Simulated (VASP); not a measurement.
Output of a VASP run:

OUTCAR:
```
 ion  position               nearest neighbor table
   1  0.000  0.000  0.000-   2 2.61   2 2.61   2 2.61   2 2.61   2 2.61   2 2.61
   2  0.500  0.500  0.500-   1 2.61   1 2.61   1 2.61   1 2.61   1 2.61   1 2.61
  LATTYP: Found a face centered cubic cell.
 ALAT       =     5.2287991810
 Subroutine PRICEL returns:
 Original cell was already a primitive cell.
 Subroutine GETGRP returns: Found 48 space group operations
The static configuration has the point symmetry O_h .
The dynamic configuration has the point symmetry O_h .
 Subroutine INISYM returns: Found 48 space group operations
 Subroutine IBZKPT returns following result:
 Found     35 irreducible k-points:

 Following reciprocal coordinates:
            Coordinates               Weight
  0.000000  0.000000  0.000000      1.000000
  0.111111  0.000000  0.000000      8.000000
  0.222222  0.000000  0.000000      8.000000
  0.333333  0.000000  0.000000      8.000000
  0.444444  0.000000  0.000000      8.000000
  0.111111  0.111111  0.000000      6.000000
  0.222222  0.111111  0.000000     24.000000
  0.333333  0.111111  0.000000     24.000000
  0.444444  0.111111  0.000000     24.000000
 -0.444444  0.111111  0.000000     24.000000
 -0.333333  0.111111  0.000000     24.000000
 -0.222222  0.111111  0.000000     24.000000
 -0.111111  0.111111  0.000000     12.000000
  0.222222  0.222222  0.000000      6.000000
  0.333333  0.222222  0.000000     24.000000
  0.444444  0.222222  0.000000     24.000000
 -0.444444  0.222222  0.000000     24.000000
 -0.333333  0.222222  0.000000     24.000000
 -0.222222  0.222222  0.000000     12.000000
  0.333333  0.333333  0.000000      6.000000
  0.444444  0.333333  0.000000     24.000000
 -0.444444  0.333333  0.000000     24.000000
 -0.333333  0.333333  0.000000     12.000000
  0.444444  0.444444  0.000000      6.000000
 -0.444444  0.444444  0.000000     12.000000
  0.333333  0.222222  0.111111     24.000000
  0.444444  0.222222  0.111111     48.000000
 -0.444444  0.222222  0.111111     48.000000
  0.444444  0.333333  0.111111     24.000000
 -0.444444  0.333333  0.111111     48.000000
 -0.333333  0.333333  0.111111     48.000000
 -0.222222  0.333333  0.111111     24.000000
 -0.444444  0.444444  0.111111     24.000000
 -0.333333  0.444444  0.111111     24.000000
 -0.333333  0.444444  0.222222     24.000000
   k-points           NKPTS =     35   k-points in BZ     NKDIM =     35   number of bands    NBANDS=     14
   number of dos      NEDOS =    301   number of ions     NIONS =      2
   total plane-waves  NPLWV =  21952
   dimension x,y,z NGX =    28 NGY =   28 NGZ =   28
   dimension x,y,z NGXF=    56 NGYF=   56 NGZF=   56
   ions per type =               1   1
   PREC   = accura    normal or accurate (medium, high low for compatibility)
   ISTART =      0    job   : 0-new  1-cont  2-samecut
   ICHARG =      2    charge: 1-file 2-atom 10-const
   ISPIN  =      1    spin polarized calculation?
   LNONCOLLINEAR =      F non collinear calculations
   LSORBIT =      F    spin-orbit coupling
   INIWAV =      1    electr: 0-lowe 1-rand  2-diag
   ENCUT  =  500.0 eV  36.75 Ry    6.06 a.u.   6.74  6.74  6.74*2*pi/ulx,y,z
   NELM   =    100;   NELMIN=  2; NELMDL= -5     # of ELM steps
   EDIFF  = 0.1E-05   stopping-criterion for ELM
   LREAL  =      F    real-space projection
   NLSPLINE    = F    spline interpolate recip. space projectors
   LMAXMIX     =    4 max onsite mixed and CHGCAR
   VOSKOWN=      0    Vosko Wilk Nusair interpolation
   EDIFFG = -.2E-01   stopping-criterion for IOM
   NSW    =     40    number of steps for IOM
   NBLOCK =      1;   KBLOCK =     40    inner block; outer block
   IBRION =      2    ionic relax: 0-MD 1-quasi-New 2-CG
   NFREE  =      1    steps in history (QN), initial steepest desc. (CG)
   ISIF   =      3    stress and relaxation
   ISYM   =      2    0-nonsym 1-usesym 2-fastsym
   TEIN   =    0.0    initial temperature
   TEBEG  =    0.0;   TEEND  =   0.0 temperature during run
...
```

OSZICAR:
```
       N       E                     dE             d eps       ncg     rms          rms(c)
DAV:   1     0.134564042449E+03    0.13456E+03   -0.10331E+04  1004   0.200E+03
DAV:   2     0.222275284492E+01   -0.13234E+03   -0.12949E+03  1052   0.416E+02
DAV:   3    -0.855594338015E+01   -0.10779E+02   -0.10496E+02  1262   0.101E+02
DAV:   4    -0.880474216801E+01   -0.24880E+00   -0.24867E+00  1118   0.165E+01
DAV:   5    -0.881165532413E+01   -0.69132E-02   -0.69130E-02  1360   0.277E+00    0.128E+01
DAV:   6    -0.866058974377E+01    0.15107E+00   -0.30628E-01  1436   0.557E+00    0.784E+00
DAV:   7    -0.864809376061E+01    0.12496E-01   -0.96110E-02  1306   0.227E+00    0.122E+00
DAV:   8    -0.864538259592E+01    0.27112E-02   -0.16124E-02  1404   0.135E+00    0.293E-01
DAV:   9    -0.864541189025E+01   -0.29294E-04   -0.79983E-04  1112   0.286E-01    0.152E-01
DAV:  10    -0.864541227980E+01   -0.38955E-06   -0.32947E-05  1294   0.508E-02    0.223E-02
DAV:  11    -0.864541375623E+01   -0.14764E-05   -0.63086E-06  1238   0.280E-02    0.859E-03
DAV:  12    -0.864541380886E+01   -0.52633E-07   -0.56549E-07   604   0.615E-03
   1 F= -.19534040E+01 E0= -.19534040E+01  d E =-.195340E+01
```

OUTCAR:
```
------------------------ aborting loop because EDIFF is reached ----------------------------------------
  FORCE on cell =-STRESS in cart. coord.  units (eV):
  Direction    XX          YY          ZZ          XY          YZ          ZX
  --------------------------------------------------------------------------------------
  Total        6.6832940      6.6832940      6.6832940      0.0000000      0.0000000      0.0000000
  in kB      299.6092732    299.6092732    299.6092732      0.0000000      0.0000000      0.0000000
  external PRESSURE =      -0.3907268 kB  Pullay stress =     300.0000000 kB
  volume of cell :       35.74
      direct lattice vectors                 reciprocal lattice vectors
     0.000000000  2.614399591  2.614399591    -0.191248500  0.191248500  0.191248500
     2.614399591  0.000000000  2.614399591     0.191248500 -0.191248500  0.191248500
     2.614399591  2.614399591  0.000000000     0.191248500  0.191248500 -0.191248500
  FREE ENERGIE OF THE ION-ELECTRON SYSTEM (eV)
  ---------------------------------------------------
  free  energy   TOTEN  =        -8.6454138089 eV

  energy  without entropy=       -8.6454138058  energy(sigma->0) =       -8.64541381
  enthalpy is  TOTEN    =        -1.9534040060 eV   P V=        6.6920098028

 reached required accuracy - stopping structural energy minimisation
```
(Selected blocks of OUTCAR.)

File POSCAR:
```
SnS
1
    0.0000000000     2.6143995905     2.6143995905
    2.6143995905     0.0000000000     2.6143995905
    2.6143995905     2.6143995905     0.0000000000
Sn S
1 1
Direct
  0.0000000000   0.0000000000   1.0000000000
  0.5000000000   0.5000000000   0.5000000000
```

Question: Write an INCAR and KPOINTS that could have produced this output.

Answer: One answer among several that fit: the input of the run itself, PBEsol GGA, plane waves, VASP's PBE PAW potentials (set 64).

INCAR:
```
SYSTEM = SnS
PREC = Accurate
ENCUT = 500
EDIFF = 1E-6
NELM = 100
ALGO = Normal
LREAL = .FALSE.
LASPH = .TRUE.
ISMEAR = 0
SIGMA = 0.05
GGA = PS
LMAXMIX = 4
LWAVE = .FALSE.
LCHARG = .FALSE.
IBRION = 2
ISIF = 3
NSW = 40
EDIFFG = -0.02
PSTRESS = 300
```

File KPOINTS:
```
Automatic mesh
0
Gamma
  9 9 9
```

POTCAR, in this order: Sn_d S (PBE.64 set). Program: vasp_std.

The structure was generated: SnS was put into the rock salt type (Fm-3m), which need not be its known phase. It was relaxed first under an external pressure of 30 GPa.
